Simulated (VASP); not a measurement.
# BiSb (rocksalt type) (Fm-3m) in VASP: single point with PBE

Aim: the single point of BiSb (rocksalt type) with PBE.

All numbers are computed with VASP 6.6.1; they aren't measurements. Logs are shortened: lines on timing, memory, paths and dates and some standing lists are left out, and cuts for length are marked.

## 1. The cell of the first run

Symmetry: Fm-3m, No. 225, cubic system. Conventional cell: a = 6.393 Å, b = 6.393 Å, c = 6.393 Å, α = 90.00°, β = 90.00°, γ = 90.00°. Bi (site symmetry m-3m) has 6 Sb at 3.20 Å within 4.2 Å. Sb (site symmetry m-3m) has 6 Bi at 3.20 Å within 4.2 Å.

## 2. Single point, PBE

Contents of INCAR:

```
SYSTEM = BiSb
  PREC = Accurate
  ENCUT = 500
  EDIFF = 1E-6
  ISMEAR = -1
  SIGMA = 0.05
  LREAL = .False.
  LASPH = .True.
  NELM = 120
  ALGO = Normal
  ISIF = 2
  LWAVE = .False.
  LCHARG = .False.
  GGA = PE
  NBANDS = 17
  GGA_COMPAT = .False.
```

Contents of KPOINTS:

```
Automatic mesh
0
Gamma
  10 10 10
  0 0 0
```

Contents of POSCAR:

```
BiSb
1.0
    0.0000000000      3.1966778556      3.1966778556
    3.1966778556      0.0000000000      3.1966778556
    3.1966778556      3.1966778556      0.0000000000
Bi Sb
1 1
Direct
    0.0000000000      0.0000000000      0.0000000000
    0.5000000000      0.5000000000      0.5000000000
```

Potentials or basis: VASP PAW PBE potentials, release 64 (Bi_d, Sb).

Started as:

```bash
> cat potpaw_PBE.64/Bi_d/POTCAR potpaw_PBE.64/Sb/POTCAR > POTCAR
> mpirun -np 1 vasp_std > vasp.out
```

OUTCAR:

```text
SYSTEM = BiSb
   PREC = Accurate
   ENCUT = 500
   EDIFF = 1E-6
   ISMEAR = -1
   LREAL = .False.
   LASPH = .True.
   NELM = 120
   ISIF = 2
   GGA = PE

 ion  position               nearest neighbor table
   1  0.000  0.000  0.000-   2 3.20   2 3.20   2 3.20   2 3.20   2 3.20   2 3.20
   2  0.500  0.500  0.500-   1 3.20   1 3.20   1 3.20   1 3.20   1 3.20   1 3.20

  LATTYP: Found a face centered cubic cell.
 ALAT       =     6.3933557112

  Lattice vectors:

 A1 = (   0.0000000000,   3.1966778556,   3.1966778556)
 A2 = (   3.1966778556,   0.0000000000,   3.1966778556)
 A3 = (   3.1966778556,   3.1966778556,   0.0000000000)

Analysis of symmetry for initial positions (statically):
=====================================================================
 Subroutine PRICEL returns:
 Original cell was already a primitive cell.

 Routine SETGRP: Setting up the symmetry group for a
 face centered cubic supercell.

 Subroutine GETGRP returns: Found 48 space group operations
 (whereof 48 operations were pure point group operations)
 out of a pool of 48 trial point group operations.

The static configuration has the point symmetry O_h .

Analysis of symmetry for dynamics (positions and initial velocities):
=====================================================================
 Subroutine PRICEL returns:
 Original cell was already a primitive cell.

 Routine SETGRP: Setting up the symmetry group for a
 face centered cubic supercell.

 Subroutine GETGRP returns: Found 48 space group operations
 (whereof 48 operations were pure point group operations)
 out of a pool of 48 trial point group operations.

The dynamic configuration has the point symmetry O_h .

 Subroutine INISYM returns: Found 48 space group operations
 (whereof 48 operations are pure point group operations),
 and found     1 'primitive' translations

----------------------------------------------------------------------------------------

                                     Primitive cell

  volume of cell :      65.3321

  direct lattice vectors                    reciprocal lattice vectors
     0.000000000  3.196677856  3.196677856    -0.156412383  0.156412383  0.156412383
     3.196677856  0.000000000  3.196677856     0.156412383 -0.156412383  0.156412383
     3.196677856  3.196677856  0.000000000     0.156412383  0.156412383 -0.156412383

  length of vectors
     4.520785178  4.520785178  4.520785178     0.270914194  0.270914194  0.270914194

  position of ions in fractional coordinates (direct lattice)
     0.000000000  0.000000000  0.000000000
     0.500000000  0.500000000  0.500000000

  ion indices of the primitive-cell ions
   primitive index   ion index
                 1           1
                 2           2

----------------------------------------------------------------------------------------

 KPOINTS: Automatic mesh

Automatic generation of k-mesh.
 Grid dimensions read from file:
 generate k-points for:   10   10   10

 Generating k-lattice:

  Cartesian coordinates                     Fractional coordinates (reciprocal lattice)
    -0.015641238  0.015641238  0.015641238     0.100000000  0.000000000  0.000000000
     0.015641238 -0.015641238  0.015641238     0.000000000  0.100000000  0.000000000
     0.015641238  0.015641238 -0.015641238     0.000000000  0.000000000  0.100000000

  Length of vectors
     0.027091419  0.027091419  0.027091419

  Shift w.r.t. Gamma in fractional coordinates (k-lattice)
     0.000000000  0.000000000  0.000000000

 Subroutine IBZKPT returns following result:
 ===========================================

 Found     47 irreducible k-points:

 Following reciprocal coordinates:
            Coordinates               Weight
  0.000000  0.000000  0.000000      1.000000
  0.100000  0.000000  0.000000      8.000000
  0.200000  0.000000  0.000000      8.000000
  0.300000  0.000000  0.000000      8.000000
  0.400000  0.000000  0.000000      8.000000
  0.500000  0.000000  0.000000      4.000000
[... 16 lines left out ...]
  0.300000  0.300000  0.000000      6.000000
  0.400000  0.300000  0.000000     24.000000
 [... further k-points ...]
   k-points           NKPTS =     47   k-points in BZ     NKDIM =     47   number of bands    NBANDS=     17
   number of dos      NEDOS =    301   number of ions     NIONS =      2
   total plane-waves  NPLWV =  46656
   dimension x,y,z NGX =    36 NGY =   36 NGZ =   36
   dimension x,y,z NGXF=    72 NGYF=   72 NGZF=   72
   ions per type =               1   1
   NGX,Y,Z   is equivalent  to a cutoff of  13.24, 13.24, 13.24 a.u.
   NGXF,Y,Z  is equivalent  to a cutoff of  26.48, 26.48, 26.48 a.u.
 SYSTEM =  BiSb
   PREC   = accura    normal or accurate (medium, high low for compatibility)
   ISTART =      0    job   : 0-new  1-cont  2-samecut
   ICHARG =      2    charge: 1-file 2-atom 10-const
   ISPIN  =      1    spin polarized calculation?
   LNONCOLLINEAR =      F non collinear calculations
   LSORBIT =      F    spin-orbit coupling
   LASPH  =      T    aspherical Exc in radial PAW
   ENCUT  =  500.0 eV  36.75 Ry    6.06 a.u.   8.24  8.24  8.24*2*pi/ulx,y,z
   NELM   =    120;   NELMIN=  2; NELMDL= -5     # of ELM steps
   EDIFF  = 0.1E-05   stopping-criterion for ELM
   LREAL  =      F    real-space projection
   EDIFFG = 0.1E-04   stopping-criterion for IOM
   NSW    =      0    number of steps for IOM
   IBRION =     -1    ionic relax: 0-MD 1-quasi-New 2-CG
   NFREE  =      0    steps in history (QN), initial steepest desc. (CG)
   ISIF   =      2    stress and relaxation
   ISYM   =      2    0-nonsym 1-usesym 2-fastsym
   POTIM  = 0.5000    time-step for ionic-motion
   TEBEG  =    0.0;   TEEND  =   0.0 temperature during run
   PSTRESS=    0.0 pullay stress
   NELECT =      20.0000    total number of electrons
   NUPDOWN=      -1.0000    fix difference up-down
   EMIN   =  10.00;   EMAX   =-10.00  energy-range for DOS
   EFERMI =   0.00;   METHOD = LEGACY
   ISMEAR =    -1;   SIGMA  =   0.05  broadening in eV -4-tet -1-fermi 0-gaus
   EFERMI_NEDOS =   21; number of points for ismear=-14 and -15
   IALGO  =     38    algorithm
   IMIX   =      4    mixing-type and parameters
     AMIX     =   0.40;   BMIX     =  1.00
     AMIX_MAG =   1.60;   BMIX_MAG =  1.00
  volume/ion in A,a.u.               =      32.67       220.44
  Fermi-wavevector in a.u.,A,eV,Ry     =   1.103340  2.085010 16.563171  1.217359
  Thomas-Fermi vector in A             =   2.239796
   LORBIT       =      0    0 simple, 1 ext, 2 COOP (PROOUT), +10 PAW based schemes
   GGA     = PE    functional components
   LHFCALC =     F    Hartree Fock is set to
   AEXX    =    0.0000 exact exchange contribution
   IVDW    =     0    specifies the selected vdW correction
   LEPSILON=     F    determine dielectric tensor
   LRPA    =     F    only Hartree local field effects (RPA)
 non-spin polarized calculation
  energy-cutoff  :      500.00
  volume of cell :       65.33
 maximum number of plane-waves:      1676
 NGX is ok and might be reduce to    36
   NGX = 17   NGY = 17   NGZ = 17

 number of electron      20.0000005 magnetization

 Free energy of the ion-electron system (eV)
  ---------------------------------------------------
  ext. energy  EPLUGINS =         0.00000000
  ---------------------------------------------------
  free energy    TOTEN  =        -7.95445512 eV

  energy without entropy =       -7.94598649  energy(sigma->0) =       -7.95022081

 E-fermi :   6.5681     XC(G=0):  -9.5791

 val. band max:        6.5583609599   @ k =  -0.3000   0.1000   0.0000
 cond. band min:       6.6060820355   @ k =  -0.3000   0.4000   0.2000
 fundamental gap:      0.0477210755
 Fermi energy:         6.5680644574

 k-point     1 :       0.0000    0.0000    0.0000
  band No.  band energies     occupation
      1     -16.2887      2.00000
      2     -16.2887      2.00000
      3     -16.2822      2.00000
      4     -16.2822      2.00000
      5     -16.2822      2.00000
      6      -6.1006      2.00000
[... 9 lines left out ...]
     16      11.7723      0.00000
     17      13.3233      0.00000

 k-point     2 :       0.1000    0.0000    0.0000
  band No.  band energies     occupation
      1     -16.2891      2.00000
      2     -16.2891      2.00000
      3     -16.2820      2.00000
      4     -16.2816      2.00000
      5     -16.2816      2.00000
      6      -6.0066      2.00000
[... 9 lines left out ...]
     16      11.9593      0.00000
     17      14.1072      0.00000

 k-point     3 :       0.2000    0.0000    0.0000
  band No.  band energies     occupation
      1     -16.2903      2.00000
      2     -16.2903      2.00000
      3     -16.2815      2.00000
      4     -16.2798      2.00000
      5     -16.2798      2.00000
      6      -5.7294      2.00000
[... 9 lines left out ...]
     16      12.5037      0.00000
     17      15.7520      0.00000

 k-point     4 :       0.3000    0.0000    0.0000
  band No.  band energies     occupation
      1     -16.2920      2.00000
      2     -16.2920      2.00000
      3     -16.2809      2.00000
      4     -16.2773      2.00000
      5     -16.2773      2.00000
      6      -5.2883      2.00000
[... 9 lines left out ...]
     16      13.3685      0.00000
     17      17.1530      0.00000
[... 343 lines left out ...]
      1     -16.2925      2.00000
      2     -16.2916      2.00000
      3     -16.2803      2.00000
      4     -16.2779      2.00000
      5     -16.2763      2.00000
      6      -5.1532      2.00000
[... 9 lines left out ...]
     16      14.7729      0.00000
     17      15.3575      0.00000

 k-point    23 :       0.3000    0.3000    0.0000
  band No.  band energies     occupation
      1     -16.2985      2.00000
      2     -16.2852      2.00000
      3     -16.2849      2.00000
      4     -16.2744      2.00000
      5     -16.2744      2.00000
      6      -5.0790      2.00000
[... 9 lines left out ...]
     16      14.9452      0.00000
     17      15.2979      0.00000

 k-point    24 :       0.4000    0.3000    0.0000
  band No.  band energies     occupation
      1     -16.3000      2.00000
      2     -16.2853      2.00000
      3     -16.2848      2.00000
      4     -16.2731      2.00000
      5     -16.2727      2.00000
      6      -4.7370      2.00000
[... 9 lines left out ...]
     16      15.7566      0.00000
     17      16.2409      0.00000

 [... further k-points ...]

------------------------ aborting loop because EDIFF is reached ----------------------------------------

  FORCE on cell =-STRESS in cart. coord.  units (eV):
  Direction    XX          YY          ZZ          XY          YZ          ZX
  --------------------------------------------------------------------------------------
  -------------------------------------------------------------------------------------
  Total       -0.0110839     -0.0110839     -0.0110839     -0.0000000      0.0000000      0.0000000
  in kB       -0.2718158     -0.2718158     -0.2718158     -0.0000000      0.0000000      0.0000000
  external PRESSURE =      -0.2718158 kB  Pullay stress =       0.0000000 kB

 VOLUME and BASIS-vectors are now :
 -----------------------------------------------------------------------------
  energy-cutoff  :      500.00
  volume of cell :       65.33
      direct lattice vectors                 reciprocal lattice vectors
     0.000000000  3.196677856  3.196677856    -0.156412383  0.156412383  0.156412383
     3.196677856  0.000000000  3.196677856     0.156412383 -0.156412383  0.156412383
     3.196677856  3.196677856  0.000000000     0.156412383  0.156412383 -0.156412383

 POSITION                                       TOTAL-FORCE (eV/Angst)
 -----------------------------------------------------------------------------------
      0.00000      0.00000      0.00000        -0.000000     -0.000000     -0.000000
      3.19668      3.19668      3.19668         0.000000      0.000000      0.000000
 -----------------------------------------------------------------------------------
    total drift:                               -0.000000      0.000000      0.000000

  FREE ENERGIE OF THE ION-ELECTRON SYSTEM (eV)
  ---------------------------------------------------
  free  energy   TOTEN  =        -7.9544551224 eV

  energy  without entropy=       -7.9459864943  energy(sigma->0) =       -7.95022081
```

Wall time 44 s (1 thread of Intel Xeon (Emerald Rapids), shared host); peak memory 0.23 GiB.

What came out:

* Free energy: -7.9545 eV
* Pressure: 0.0 GPa
* Band gap on the k mesh: zero (bands 10 and 11 overlap by 0.28 eV)

Caveat: spin-orbit coupling is left out, which moves the levels of the heavy elements.

The gap in the log of VASP goes by the Fermi energy; the results here count the filled bands.